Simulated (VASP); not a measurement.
# B5W2: structure and properties in VASP

What structure does B5W2 take at this level, and what are its properties? The steps: relaxing cell and atoms (r2SCAN), second relaxation, density, ELF and potential (r2SCAN), bands along the symmetry lines (r2SCAN), density of states (r2SCAN) and optical spectrum (r2SCAN). The start is a cell from a database of measured crystal structures.

Method: r2SCAN; plane waves and PAW (B, W), in VASP 6.6.1.

## (1) Set-up

Before any relaxation, the start is as follows. It takes space group R-3m (No. 166, trigonal). Conventional cell: a = 3.011 Å, b = 3.011 Å, c = 20.930 Å, α = 90.00°, β = 90.00°, γ = 120.00°. B has 6 B at 1.78 to 1.92 Å and 4 W at 2.31 to 2.32 Å nearest. Nearest to B lie 3 B at 1.74 Å and 6 W at 2.34 to 2.35 Å. Nearest to B lie 6 B at 1.78 Å and 6 W at 2.59 Å. Nearest to W lie 13 B at 2.31 to 2.59 Å. Farther neighbours are not listed.

As a file:

```cif
data_structure
_symmetry_space_group_name_H-M 'R-3m:H'
_symmetry_Int_Tables_number 166
_cell_length_a 3.0110
_cell_length_b 3.0110
_cell_length_c 20.9300
_cell_angle_alpha 90.000
_cell_angle_beta 90.000
_cell_angle_gamma 120.000
_cell_volume 164.33
loop_
_atom_site_label
_atom_site_type_symbol
_atom_site_symmetry_multiplicity
_atom_site_Wyckoff_symbol
_atom_site_fract_x
_atom_site_fract_y
_atom_site_fract_z
_atom_site_occupancy
B1 B 6 c 0.33333 0.66667 0.85267 1
B2 B 6 c 0.33333 0.66667 0.99967 1
B3 B 3 b 0.66667 0.33333 0.83333 1
W1 W 6 c 0.33333 0.66667 0.74167 1
```

## (2) Relaxing cell and atoms (r2SCAN)

The start need not lie at this functional's minimum. ISIF = 3 frees volume, shape and positions, and EDIFFG sets the threshold on forces and stress at which the search stops. r2SCAN adds the kinetic-energy density, costs more than a GGA and is run with LASPH.

Input file INCAR:

```
SYSTEM = B5W2
PREC = Accurate
ENCUT = 420
EDIFF = 1E-06
NELM = 100
ISMEAR = 0
SIGMA = 0.05
LREAL = .FALSE.
ALGO = Normal
METAGGA = R2SCAN
LASPH = .TRUE.
NBANDS = 20
LORBIT = 11
LWAVE = .FALSE.
LCHARG = .FALSE.
KPAR = 4
IBRION = 2
NSW = 60
ISIF = 3
EDIFFG = -0.01
```

Input file POSCAR:

```
B5W2
1.0
    3.0110000000      0.0000000000      0.0000000000
   -1.5055000000     -2.6076024908      0.0000000000
    0.0000000000      1.7384016605     -6.9766666667
B W
5 2
Direct
    0.8140000000      0.6280000000      0.4420000000
    0.1860000000      0.3720000000      0.5580000000
    0.6670000000      0.3340000000      0.0010000000
    0.3330000000      0.6660000000      0.9990000000
    0.5000000000      0.0000000000      0.5000000000
    0.9250000000      0.8500000000      0.7750000000
    0.0750000000      0.1500000000      0.2250000000
```

Input file KPOINTS:

```
Automatic mesh
0
Gamma
8 8 8
0 0 0
```

PAW data sets: B and W (PBE family, release 64).

On the command line:

```console
> mpirun -np 4 vasp_std
```

The program printed:

```text
[banner, memory and clock lines left out]
running    4 mpi-ranks, on    1 nodes
 distrk:  each k-point on    1 cores,    4 groups
 distr:  one band on    1 cores,    1 groups

 POSCAR found type information on POSCAR B W
 POSCAR found :  2 types and       7 ions
|                                                                             |
|               ----> ADVICE to this user running VASP <----                  |
|                                                                             |
|     You enforced a specific xc type in the INCAR file but a different       |
|     [... a line on the potential file left out ...]
|     I HOPE YOU KNOW WHAT YOU ARE DOING!                                     |
|                                                                             |

 LDA part: xc-table for (None), standard interpolation
 POSCAR, INCAR and KPOINTS ok, starting setup
 FFT: planning ... GRIDC
 FFT: planning ... GRID_SOFT
 FFT: planning ... GRID
 WAVECAR not read
 entering main loop
       N       E                     dE             d eps       ncg     rms          rms(c)
DAV:   1    -0.827086751799E+01   -0.82709E+01   -0.11567E+04  2600   0.108E+03
DAV:   2    -0.136034774044E+03   -0.12776E+03   -0.12207E+03  3060   0.277E+02
DAV:   3    -0.144944288434E+03   -0.89095E+01   -0.85163E+01  3888   0.571E+01
DAV:   4    -0.145102362364E+03   -0.15807E+00   -0.15706E+00  3532   0.644E+00
DAV:   5    -0.145105237991E+03   -0.28756E-02   -0.28698E-02  3692   0.799E-01    0.461E+01
DAV:   6    -0.137744887258E+03    0.73604E+01   -0.51134E+01  3680   0.323E+01    0.160E+01
DAV:   7    -0.137481274391E+03    0.26361E+00   -0.69888E+00  3420   0.181E+01    0.138E+01
DAV:   8    -0.137271492428E+03    0.20978E+00   -0.10783E+00  3512   0.633E+00    0.359E+00
DAV:   9    -0.137282385252E+03   -0.10893E-01   -0.75986E-02  3468   0.210E+00    0.553E-01
DAV:  10    -0.137282156972E+03    0.22828E-03   -0.31845E-03  3400   0.369E-01    0.270E-01
DAV:  11    -0.137281836509E+03    0.32046E-03   -0.40458E-04  3536   0.136E-01    0.882E-02
DAV:  12    -0.137281835382E+03    0.11275E-05   -0.33475E-05  3372   0.415E-02    0.247E-02
DAV:  13    -0.137281834423E+03    0.95880E-06   -0.39122E-06  3036   0.151E-02
   1 F= -.13728183E+03 E0= -.13728025E+03  d E =-.137282E+03
 curvature:   0.00 expect dE= 0.000E+00 dE for cont linesearch  0.000E+00
 trial: gam= 0.00000 g(F)=  0.599E-01 g(S)=  0.136E+01 ort = 0.000E+00 (trialstep = 0.100E+01)
 search vector abs. value=  0.142E+01
 bond charge predicted
       N       E                     dE             d eps       ncg     rms          rms(c)
DAV:   1    -0.136966654140E+03    0.31518E+00   -0.29406E+01  2600   0.376E+01    0.141E+01
DAV:   2    -0.137044544672E+03   -0.77891E-01   -0.74105E-01  3104   0.556E+00    0.753E+00
DAV:   3    -0.136992819397E+03    0.51725E-01   -0.28142E-01  3576   0.298E+00    0.164E+00
DAV:   4    -0.136982664586E+03    0.10155E-01   -0.74974E-02  3476   0.156E+00    0.331E-01
DAV:   5    -0.136982163872E+03    0.50071E-03   -0.10790E-02  3560   0.613E-01    0.183E-01
DAV:   6    -0.136982115780E+03    0.48091E-04   -0.17682E-03  3548   0.270E-01    0.123E-01
DAV:   7    -0.136982057151E+03    0.58629E-04   -0.48517E-04  3624   0.122E-01    0.329E-02
DAV:   8    -0.136982060923E+03   -0.37712E-05   -0.27741E-05  3592   0.402E-02    0.252E-02
DAV:   9    -0.136982062902E+03   -0.19797E-05   -0.17703E-06  2020   0.863E-03    0.379E-03
DAV:  10    -0.136982063284E+03   -0.38131E-06   -0.67850E-07  1780   0.543E-03
   2 F= -.13698206E+03 E0= -.13697948E+03  d E =0.299771E+00
[... from here on, the cycles between the ionic steps are left out ...]
   3 F= -.13754694E+03 E0= -.13754530E+03  d E =-.265104E+00
   4 F= -.13754713E+03 E0= -.13754549E+03  d E =-.265294E+00
   5 F= -.13756507E+03 E0= -.13756330E+03  d E =-.179396E-01
   6 F= -.13756881E+03 E0= -.13756725E+03  d E =-.216837E-01
   7 F= -.13756888E+03 E0= -.13756729E+03  d E =-.217559E-01
   8 F= -.13757119E+03 E0= -.13756965E+03  d E =-.230157E-02
   9 F= -.13757127E+03 E0= -.13756973E+03  d E =-.239025E-02
  10 F= -.13757137E+03 E0= -.13756976E+03  d E =-.915266E-04
  11 F= -.13757164E+03 E0= -.13757007E+03  d E =-.368545E-03
  12 F= -.13757164E+03 E0= -.13757007E+03  d E =-.368714E-03
 curvature:  -0.37 expect dE=-0.567E-04 dE for cont linesearch -0.205E-07
 trial: gam= 0.13714 g(F)=  0.112E-03 g(S)=  0.420E-04 ort =-0.979E-05 (trialstep = 0.945E+00)
 search vector abs. value=  0.184E-03
 bond charge predicted
       N       E                     dE             d eps       ncg     rms          rms(c)
DAV:   1    -0.137571733030E+03   -0.89928E-04   -0.68506E-03  2620   0.537E-01    0.340E-02
DAV:   2    -0.137571730794E+03    0.22361E-05   -0.13451E-04  3604   0.871E-02    0.130E-02
DAV:   3    -0.137571728026E+03    0.27680E-05   -0.93646E-06  3468   0.185E-02    0.801E-03
DAV:   4    -0.137571727249E+03    0.77742E-06   -0.29270E-06  2620   0.100E-02
  13 F= -.13757173E+03 E0= -.13757012E+03  d E =-.841906E-04
 trial-energy change:   -0.000084  1 .order   -0.000086   -0.000144   -0.000027
 step:   1.1620(harm=  1.1620)  dis= 0.00236  next Energy=  -137.571732 (dE=-0.888E-04)
 reached required accuracy - stopping structural energy minimisation
```

The job ended after 2.7 min (4 MPI ranks of Intel Xeon 6975P-C (Granite Rapids), shared host; peak memory 0.74 GiB; 9.6 min of CPU time).

Lines that name or quote the potential files are left out of all logs, and their timing lines are given in words.

Parts of OUTCAR (step 2):

```text
ion  position               nearest neighbor table
   1  0.814  0.628  0.442-   5 1.78   5 1.78   5 1.78   2 1.92   2 1.92   2 1.92   7 2.31   7 2.31
                             7 2.31   6 2.32
   2  0.186  0.372  0.558-   5 1.78   5 1.78   5 1.78   1 1.92   1 1.92   1 1.92   6 2.31   6 2.31
                             6 2.31   7 2.32
   3  0.667  0.334  0.001-   4 1.74   4 1.74   4 1.74   7 2.34   7 2.34   7 2.34   6 2.35   6 2.35
                             6 2.35
   4  0.333  0.666  0.999-   3 1.74   3 1.74   3 1.74   6 2.34   6 2.34   6 2.34   7 2.35   7 2.35
                             7 2.35
   5  0.500  0.000  0.500-   1 1.78   2 1.78   1 1.78   2 1.78   2 1.78   1 1.78   6 2.59   7 2.59
                             7 2.59   6 2.59   6 2.59   7 2.59
   6  0.925  0.850  0.775-   2 2.31   2 2.31   2 2.31   1 2.32   4 2.34   4 2.34   4 2.34   3 2.35
                             3 2.35   3 2.35   5 2.59   5 2.59   5 2.59   7 3.14
   7  0.075  0.150  0.225-   1 2.31   1 2.31   1 2.31   2 2.32   3 2.34   3 2.34   3 2.34   4 2.35
                             4 2.35   4 2.35   5 2.59   5 2.59   5 2.59   6 3.14

  LATTYP: Found a trigonal (rhomboedric) cell.
 ALAT       =     7.1899873513
 COS(alpha) =     0.9123129898

 Subroutine GETGRP returns: Found 12 space group operations
 (whereof 12 operations were pure point group operations)

The static configuration has the point symmetry D_3d.

 Found     65 irreducible k-points:

   k-points           NKPTS =     65   k-points in BZ     NKDIM =     65   number of bands    NBANDS=     20

   dimension x,y,z NGX =    20 NGY =   20 NGZ =   48
   dimension x,y,z NGXF=    40 NGYF=   40 NGZF=   96

   ENCUT  =  420.0 eV  30.87 Ry    5.56 a.u.   5.03  5.03 12.01*2*pi/ulx,y,z

   NELECT =      27.0000    total number of electrons

 k-points in reciprocal lattice and weights: Automatic mesh
   0.00000000  0.00000000  0.00000000       0.002
   0.12500000 -0.00000000  0.00000000       0.012
   0.25000000 -0.00000000  0.00000000       0.012
   0.37500000 -0.00000000  0.00000000       0.012
   0.50000000 -0.00000000  0.00000000       0.006
   0.00000000  0.12500000  0.00000000       0.012
   0.12500000  0.12500000  0.00000000       0.023
   0.25000000  0.12500000  0.00000000       0.023
   0.37500000  0.12500000  0.00000000       0.023
[...]
0.12500000  0.12500000  0.37500000       0.012
   0.00000000  0.00000000  0.50000000       0.002

 average (electrostatic) potential at core
       1 -25.6007       2 -25.6007       3 -24.9619       4 -24.9619       5 -26.0194
       6 -42.1099       7 -42.1099

 E-fermi :  10.2642

 k-point     1 :       0.0000    0.0000    0.0000
  band No.  band energies     occupation
    ...
     12       8.0033      2.00000
     13       8.0672      2.00000
     14       8.0672      2.00000
     15       9.5933      2.00000
     16       9.5933      2.00000
     17      10.8666      0.00000
     18      10.8666      0.00000
     19      12.6972      0.00000
     20      12.7792      0.00000

 k-point     2 :       0.1250   -0.0000    0.0000
  band No.  band energies     occupation
    ...
     12       7.4942      2.00000
     13       8.4334      2.00000
     14       8.8369      2.00000
     15       9.8088      2.00000
     16       9.9983      2.00000
     17      11.2593      0.00000
     18      11.6806      0.00000
     19      12.3658      0.00000
     20      13.0318      0.00000

 k-point     3 :       0.2500   -0.0000    0.0000
  band No.  band energies     occupation
    ...
     10       5.1678      2.00000
     11       6.4795      2.00000
     12       8.4498      2.00000
     13       8.7570      2.00000
     14       9.4309      2.00000
     15      10.9277      0.00000
     16      11.3112      0.00000
     17      11.5146      0.00000
     18      12.4496      0.00000
     19      12.6527      0.00000
    ...

  Total        0.0144490      0.0144490     -0.0241015      0.0000000     -0.0000000     -0.0000000
  in kB        0.3971214      0.3971214     -0.6624165      0.0000000     -0.0000000     -0.0000000
  external PRESSURE =       0.0439421 kB  Pullay stress =       0.0000000 kB

  energy-cutoff  :      420.00
  volume of cell :       58.29
      direct lattice vectors                 reciprocal lattice vectors
     3.080061244  0.000000000  0.000000000     0.324668869 -0.187447659 -0.046979071
    -1.540030622 -2.667411282 -0.000000000     0.000000000 -0.374895318 -0.093958143
     0.000000000  1.778274188 -7.095358074     0.000000000  0.000000000 -0.140937214

 POSITION                                       TOTAL-FORCE (eV/Angst)
 -----------------------------------------------------------------------------------
      1.54003     -0.88914     -3.15839        -0.000000      0.000000      0.006352
      0.00000     -0.00000     -3.93697         0.000000     -0.000000     -0.006352
      1.54003     -0.88914     -0.04462        -0.000000     -0.000000     -0.001346
      0.00000     -0.00000     -7.05074         0.000000      0.000000      0.001346
      0.00000     -1.77827     -3.54768         0.000000      0.000000      0.000000
      1.54003     -0.88914     -5.45536        -0.000000     -0.000000     -0.000692
      0.00000     -0.00000     -1.64000         0.000000      0.000000      0.000692
 -----------------------------------------------------------------------------------
    total drift:                               -0.000000     -0.000000      0.000000

  FREE ENERGIE OF THE ION-ELECTRON SYSTEM (eV)
  ---------------------------------------------------
  free  energy   TOTEN  =      -137.5717272488 eV

  energy  without entropy=     -137.5685140728  energy(sigma->0) =     -137.57012066

 reached required accuracy - stopping structural energy minimisation

 total charge
# of ion       s       p       d       tot
------------------------------------------
    1        0.672   1.315   0.000   1.987
    2        0.672   1.315   0.000   1.987
    3        0.663   1.303   0.000   1.965
    4        0.663   1.303   0.000   1.965
    5        0.658   1.275   0.000   1.933
    6        0.496   0.680   4.498   5.673
    7        0.496   0.680   4.498   5.673
--------------------------------------------------
tot          4.319   7.870   8.995  21.184

[... 3 further parts left out ...]
```

This run has no spin polarisation. Its electron count is odd, so without a moment it is a metal by construction. The PAW data sets were made with PBE, which is usual practice but a small mismatch for other functionals. The data set W keeps the semicore shell frozen, which is cheaper and a little less accurate. The run keeps the 12 symmetry operations of its start, so it cannot find a distortion of lower symmetry.

The steps of the relaxation:

```csv
step,energy less that of the first step (eV),largest force (eV/Å),pressure (GPa),volume (Å³)
1,0.0000,0.5010,23.63,54.78
2,0.2998,0.2497,-27.67,64.44
3,-0.2651,0.3169,-1.28,58.48
4,-0.2653,0.3198,-0.74,58.39
5,-0.2832,0.1982,-0.14,58.29
6,-0.2870,0.0827,0.44,58.21
7,-0.2870,0.0895,0.37,58.22
8,-0.2894,0.0546,-0.41,58.36
9,-0.2894,0.0535,-0.59,58.40
10,-0.2895,0.0182,0.75,58.17
11,-0.2898,0.0332,0.12,58.27
12,-0.2898,0.0339,0.11,58.28
13,-0.2899,0.0064,0.00,58.29
```

```csv
"conventional cell, symmetrised",before,after,change
a (Å),3.011,3.080,+2.3 %
b (Å),3.011,3.080,+2.3 %
c (Å),20.930,21.286,+1.7 %
volume (Å³/atom),7.83,8.33,+6.4 %
```

The atoms that moved most (Å, as changes of fractional coordinates times the final cell):

```csv
atom,dx,dy,dz,length
W6,0.000,0.000,0.044,0.044
W7,0.000,0.000,-0.044,0.044
B4,0.000,0.000,0.038,0.038
B3,0.000,0.000,-0.038,0.038
B1,0.000,0.000,-0.022,0.022
B2,0.000,0.000,0.022,0.022
```

The relaxed structure:

```xyz
7
Lattice="3.0801 0.0000 0.0000 -1.5400 -2.6674 0.0000 0.0000 1.7783 -7.0954" Properties=species:S:1:pos:R:3 pbc="T T T"
B     1.5400   -0.8891   -3.1584
B     0.0000    0.0000   -3.9370
B     1.5400   -0.8891   -0.0446
B     0.0000    0.0000   -7.0507
B     1.5400    0.8891   -3.5477
W     1.5400   -0.8891   -5.4554
W     0.0000    0.0000   -1.6400
```

This step gave:

```yaml
electrons: 27
bands: 20
irreducible_k_points: 65
symmetry_operations: 12
free_energy_toten: -137.5717 eV
energy_at_zero_smearing: -137.5701 eV
fermi_energy: 10.26 eV
pressure: 0.004394 GPa
metallic: yes
scf_cycles_over_all_ionic_steps: 80
```

It ends with a largest force of 0.006 eV/Å and a pressure of 0.00 GPa. The volume lies +6.4 % from that of the database's start.

[end of part 1 of 4]

[Lines on the potential files, build, host, timing and source positions are cut from VASP's logs without a mark.]

[Logs are printed without paths, hosts, clocks, repeated set-up lines and the standing remarks that a program may print on its own settings, such as how far it seeks lower states.]

[Hosts, paths, dates, database ids (printed as entryN), source tags and the programs' standing remarks are cut or masked in the printed files.]

[A measured line is paired with the nearest computed mode of its activity, which favours agreement.]

[In band tables of VASP the shares of atoms and orbitals are scaled to a sum of 1 inside the atoms' spheres.]
